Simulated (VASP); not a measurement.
# From one sheet to two: SnSe monolayer, part 5 of 7

Aim: relax SnSe monolayer, place its levels against the vacuum, then find how two sheets stack and bind.

VASP 6.6.1, plane waves and PAW; the level of theory is named at each step.

So far. Step 12 (A rigid stacking): Energy at zero smearing: -16.07934 eV.

### 13. A rigid stacking

Level of this step: optB86b-vdW; plane waves and PAW (Sn, Se) (VASP).

File INCAR:

```
SYSTEM = SnSe
PREC = Normal
ENCUT = 350
EDIFF = 1E-05
NELM = 120
ISMEAR = 0
SIGMA = 0.03
LREAL = .FALSE.
ALGO = Fast
GGA = MK
AGGAC = 0
LUSE_VDW = .TRUE.
PARAM1 = 0.1234
PARAM2 = 1
LASPH = .TRUE.
NBANDS = 28
LORBIT = 11
LWAVE = .FALSE.
LCHARG = .FALSE.
KPAR = 4
IDIPOL = 3
LDIPOL = .TRUE.
DIPOL = 0.5 0.5 0.5
```

File POSCAR:

```
SnSe
1.0
    4.2966651116      0.0000000000      0.0000000000
    0.0000000000      4.2692738938      0.0000000000
    0.0000000000      0.0000000000     25.7242363672
Sn Se
4 4
Direct
    0.0751258500      0.0000000000      0.4397455400
    0.5751258500      0.5000000000      0.3304276900
    0.4248741500      0.0000000000      0.6695723100
    0.9248741500      0.5000000000      0.5602544600
    0.5448741500      0.5000000000      0.4359319400
    0.0448741500      0.0000000000      0.3342412900
    0.9551258500      0.5000000000      0.6657587100
    0.4551258500      0.0000000000      0.5640680600
```

File KPOINTS:

```
Automatic mesh
0
Gamma
7 7 1
0 0 0
```

The projector-augmented-wave data sets are Sn and Se (PBE family, release 64).

Started as:

```
mpirun -np 4 vasp_std
```

The log of the run:

```text
[... set-up lines as in an earlier step ...]
 entering main loop
       N       E                     dE             d eps       ncg     rms          rms(c)
DAV:   1     0.243226248537E+03    0.24323E+03   -0.10687E+04   896   0.775E+02
DAV:   2     0.149900042579E+02   -0.22824E+03   -0.22233E+03  1340   0.158E+02
DAV:   3    -0.158290446523E+02   -0.30819E+02   -0.30450E+02  1028   0.639E+01
DAV:   4    -0.171358383947E+02   -0.13068E+01   -0.13007E+01  1300   0.143E+01
[...]
RMM:  15    -0.162188515899E+02   -0.42200E-04   -0.94791E-05   981   0.390E-02    0.264E-03
RMM:  16    -0.162188923104E+02   -0.40720E-04   -0.52648E-05   960   0.188E-02    0.155E-03
RMM:  17    -0.162188864321E+02    0.58784E-05   -0.52419E-05   909   0.154E-02
   1 F= -.16218886E+02 E0= -.16218886E+02  d E =-.129926E-12
```

Run time: 55 s. Hardware: 4 MPI ranks of AMD EPYC 9R45, shared host; peak memory 2.1 GiB; 3.5 min of CPU time.

From OUTCAR (step 13):

```text
  Total       -0.0645197     -0.1687110      0.3531599      0.0000000      0.0000000      0.2421311
  in kB       -0.2190658     -0.5728303      1.1990960      0.0000000      0.0000000      0.8221162
  external PRESSURE =       0.1357333 kB  Pullay stress =       0.0000000 kB

 POSITION                                       TOTAL-FORCE (eV/Angst)
 -----------------------------------------------------------------------------------
      0.32279      0.00000     11.31212         0.042584      0.000000      0.192697
      2.47112      2.13464      8.50000         0.000667      0.000000     -0.051211
      1.82554      0.00000     17.22424        -0.000667      0.000000      0.051211
      3.97387      2.13464     14.41212        -0.042584      0.000000     -0.192697
      2.34114      2.13464     11.21402        -0.084092      0.000000      0.032318
      0.19281      0.00000      8.59810        -0.013027      0.000000     -0.074820
      4.10386      2.13464     17.12613         0.013027      0.000000      0.074820
      1.95552      0.00000     14.51022         0.084092      0.000000     -0.032318
 -----------------------------------------------------------------------------------
    total drift:                                0.000000      0.000000      0.000000

  FREE ENERGIE OF THE ION-ELECTRON SYSTEM (eV)
  ---------------------------------------------------
  free  energy   TOTEN  =       -16.2188864321 eV

  energy  without entropy=      -16.2188864321  energy(sigma->0) =      -16.21888643

[... 2 parts as in an earlier step ...]

[... 1 further part left out ...]
[key lines of the parts left out:]
E-fermi :  -0.4665
```

Energy at zero smearing: -16.21889 eV.

### 14. A rigid stacking

INCAR is that of step 13.

File POSCAR:

```
SnSe
1.0
    4.2966651116      0.0000000000      0.0000000000
    0.0000000000      4.2692738938      0.0000000000
    0.0000000000      0.0000000000     25.7242363672
Sn Se
4 4
Direct
    0.0751258500      0.0000000000      0.4397455400
    0.5751258500      0.5000000000      0.3304276900
    0.9248741500      0.5000000000      0.6695723100
    0.4248741500      0.0000000000      0.5602544600
    0.5448741500      0.5000000000      0.4359319400
    0.0448741500      0.0000000000      0.3342412900
    0.4551258500      0.0000000000      0.6657587100
    0.9551258500      0.5000000000      0.5640680600
```

KPOINTS is that of step 13.

Started as:

```
mpirun -np 4 vasp_std
```

The log of the run:

```text
[... set-up lines as in an earlier step ...]
 entering main loop
       N       E                     dE             d eps       ncg     rms          rms(c)
DAV:   1     0.243616201554E+03    0.24362E+03   -0.10691E+04   896   0.775E+02
DAV:   2     0.155593958488E+02   -0.22806E+03   -0.22185E+03  1300   0.158E+02
DAV:   3    -0.157960555600E+02   -0.31355E+02   -0.30983E+02  1040   0.641E+01
DAV:   4    -0.171041443879E+02   -0.13081E+01   -0.13022E+01  1280   0.143E+01
[...]
RMM:  15    -0.161930309320E+02   -0.37992E-04   -0.11142E-04   982   0.389E-02    0.273E-03
RMM:  16    -0.161930641854E+02   -0.33253E-04   -0.61016E-05   967   0.205E-02    0.212E-03
RMM:  17    -0.161930549649E+02    0.92205E-05   -0.33958E-05   850   0.123E-02
   1 F= -.16193055E+02 E0= -.16193055E+02  d E =-.657414E-20
```

Elapsed: 52 s, on 4 MPI ranks; peak memory 2.1 GiB; 3.4 min of CPU time.

Parts of OUTCAR (step 14):

```text
  Total       -0.0604914     -0.2414844      0.3589600      0.0000000      0.0000000      0.4234561
  in kB       -0.2053886     -0.8199202      1.2187894      0.0000000      0.0000000      1.4377752
  external PRESSURE =       0.0644935 kB  Pullay stress =       0.0000000 kB

 POSITION                                       TOTAL-FORCE (eV/Angst)
 -----------------------------------------------------------------------------------
      0.32279      0.00000     11.31212        -0.060533      0.000000      0.119910
      2.47112      2.13464      8.50000        -0.014443      0.000000     -0.047731
      3.97387      2.13464     17.22424         0.014443      0.000000      0.047731
      1.82554      0.00000     14.41212         0.060533      0.000000     -0.119910
      2.34114      2.13464     11.21402        -0.008079      0.000000      0.011701
      0.19281      0.00000      8.59810        -0.010699      0.000000     -0.044570
      1.95552      0.00000     17.12613         0.010699      0.000000      0.044570
      4.10386      2.13464     14.51022         0.008079      0.000000     -0.011701
 -----------------------------------------------------------------------------------
    total drift:                               -0.000000      0.000000     -0.000000

  FREE ENERGIE OF THE ION-ELECTRON SYSTEM (eV)
  ---------------------------------------------------
  free  energy   TOTEN  =       -16.1930549649 eV

  energy  without entropy=      -16.1930549649  energy(sigma->0) =      -16.19305496

[... 2 parts as in an earlier step ...]

[... 1 further part left out ...]
[key lines of the parts left out:]
E-fermi :  -0.3644
```

Energy at zero smearing: -16.19305 eV.

### 15. A rigid stacking

INCAR is that of step 14.

File POSCAR:

```
SnSe
1.0
    4.2966651116      0.0000000000      0.0000000000
    0.0000000000      4.2692738938      0.0000000000
    0.0000000000      0.0000000000     25.7242363672
Sn Se
4 4
Direct
    0.0751258500      0.0000000000      0.4397455400
    0.5751258500      0.5000000000      0.3304276900
    0.4248741500      0.5000000000      0.6695723100
    0.9248741500      0.0000000000      0.5602544600
    0.5448741500      0.5000000000      0.4359319400
    0.0448741500      0.0000000000      0.3342412900
    0.9551258500      0.0000000000      0.6657587100
    0.4551258500      0.5000000000      0.5640680600
```

KPOINTS is that of step 14.

Started as:

```
mpirun -np 4 vasp_std
```

The log of the run:

```text
[... set-up lines as in an earlier step ...]
 entering main loop
       N       E                     dE             d eps       ncg     rms          rms(c)
DAV:   1     0.242771663689E+03    0.24277E+03   -0.10704E+04   896   0.775E+02
DAV:   2     0.158197504996E+02   -0.22695E+03   -0.22047E+03  1276   0.158E+02
DAV:   3    -0.154743564168E+02   -0.31294E+02   -0.30891E+02  1056   0.641E+01
DAV:   4    -0.168109251821E+02   -0.13366E+01   -0.13302E+01  1288   0.143E+01
[...]
RMM:  14    -0.159283947802E+02    0.79015E-04   -0.95991E-05   965   0.440E-02    0.117E-02
RMM:  15    -0.159283868358E+02    0.79444E-05   -0.12215E-04  1010   0.414E-02    0.244E-03
RMM:  16    -0.159283953716E+02   -0.85358E-05   -0.47412E-05   943   0.189E-02
   1 F= -.15928395E+02 E0= -.15928395E+02  d E =-.874143E-10
```

Elapsed: 49 s, on 4 MPI ranks; peak memory 2.1 GiB.

OUTCAR, selected parts (step 15):

```text
  Total       -0.3235724     -0.3979249      3.5366232      0.0000000      0.0000000     -0.8279311
  in kB       -1.0986367     -1.3510882     12.0080188      0.0000000      0.0000000     -2.8111031
  external PRESSURE =       3.1860980 kB  Pullay stress =       0.0000000 kB

 POSITION                                       TOTAL-FORCE (eV/Angst)
 -----------------------------------------------------------------------------------
      0.32279      0.00000     11.31212         0.114483      0.000000     -0.406596
      2.47112      2.13464      8.50000         0.009435      0.000000     -0.087707
      1.82554      2.13464     17.22424        -0.009435      0.000000      0.087707
      3.97387      0.00000     14.41212        -0.114483      0.000000      0.406596
      2.34114      2.13464     11.21402         0.110265      0.000000     -0.159930
      0.19281      0.00000      8.59810         0.002463      0.000000     -0.118558
      4.10386      0.00000     17.12613        -0.002463      0.000000      0.118558
      1.95552      2.13464     14.51022        -0.110265      0.000000      0.159930
 -----------------------------------------------------------------------------------
    total drift:                               -0.000000      0.000000      0.000000

  FREE ENERGIE OF THE ION-ELECTRON SYSTEM (eV)
  ---------------------------------------------------
  free  energy   TOTEN  =       -15.9283953716 eV

  energy  without entropy=      -15.9283953715  energy(sigma->0) =      -15.92839537

[... 2 parts as in an earlier step ...]

[... 1 further part left out ...]
[key lines of the parts left out:]
E-fermi :  -0.2368
```

Energy at zero smearing: -15.92840 eV.

(Part 5 of 7 ends here.)

[Lines on the potential files, build, host, timing and source positions are cut from VASP's logs without a mark.]

[Logs are printed without paths, hosts, clocks, repeated set-up lines and the standing remarks that a program may print on its own settings, such as how far it seeks lower states.]

[Hosts, paths, dates, database ids (printed as entryN), source tags and the programs' standing remarks are cut or masked in the printed files.]

[Runs that stopped without an error message from VASP are left out.]

[In band tables of VASP the shares of atoms and orbitals are scaled to a sum of 1 inside the atoms' spheres.]
